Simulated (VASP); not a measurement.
Computed with LDA (Ceperley-Alder, Perdew-Zunger), VASP's LDA PAW potentials (set 64) (plane waves; VASP).

The input files of a VASP run:

**KPOINTS**
```
Regular mesh
0
Gamma
 3 3 1
```

### INCAR
```
ALGO=Normal
EDIFF=1E-6
ENCUT=300
ISIF=2
ISMEAR=0
LASPH=.TRUE.
LCHARG=.FALSE.
LMAXMIX=6
LREAL=.FALSE.
LWAVE=.FALSE.
NELM=100
PREC=Accurate
SIGMA=0.01
SYSTEM=HgI2
```

KPOINTS_OPT:
```
k-points along high-symmetry lines
6
Line-mode
Reciprocal
  0.000000   0.000000   0.000000 ! GAMMA
  0.000000   0.500000   0.000000 ! X

  0.000000   0.500000   0.000000 ! X
  0.500000   0.500000   0.000000 ! M

  0.500000   0.500000   0.000000 ! M
  0.000000   0.000000   0.000000 ! GAMMA

  0.000000   0.000000   0.000000 ! GAMMA
  0.000000   0.000000   0.500000 ! Z

  0.000000   0.000000   0.500000 ! Z
  0.000000   0.500000   0.500000 ! R

  0.000000   0.500000   0.500000 ! R
  0.500000   0.500000   0.500000 ! A

  0.500000   0.500000   0.500000 ! A
  0.000000   0.000000   0.500000 ! Z

  0.000000   0.500000   0.000000 ! X
  0.000000   0.500000   0.500000 ! R

  0.500000   0.500000   0.000000 ! M
  0.500000   0.500000   0.500000 ! A
```

### POSCAR
```
HgI2
1
    4.4603900000     0.0000000000     0.0000000000
    0.0000000000     4.4603900000     0.0000000000
    0.0000000000     0.0000000000    12.8676500000
Hg I
2 4
Direct
  0.0000000000   0.0000000000   0.5000000000
  0.5000000000   0.5000000000   0.0000000000
  0.5000000000   0.0000000000   0.1368000000
  0.5000000000   0.0000000000   0.6368000000
  0.0000000000   0.5000000000   0.3632000000
  0.0000000000   0.5000000000   0.8632000000
```

POTCAR, in this order: Hg I (LDA.64 set). Program: vasp_std.

Unless said otherwise, spin-orbit coupling is left out, though it shifts the bands of the heavy elements here.

Question: Predict the energy per atom (σ→0), pressure, largest force, band gap (over mesh and band path).

Answer: 
```json
{
  "energy per atom (σ→0)": "-1.874 eV/atom",
  "band gap (over mesh and band path)": "1.00 eV",
  "pressure": "-1.93 GPa",
  "largest_force": "0.00385 Ha/bohr"
}
```

The structure comes from a computed database's HgI2 entry (tetragonal, P4_2/nmc). The cell was not relaxed at this level, and the pressure may carry some Pulay stress from the 300 eV cutoff. The k-mesh is coarse (spacing up to 0.49 per Å, 2π included), so the numbers may not be converged in it.
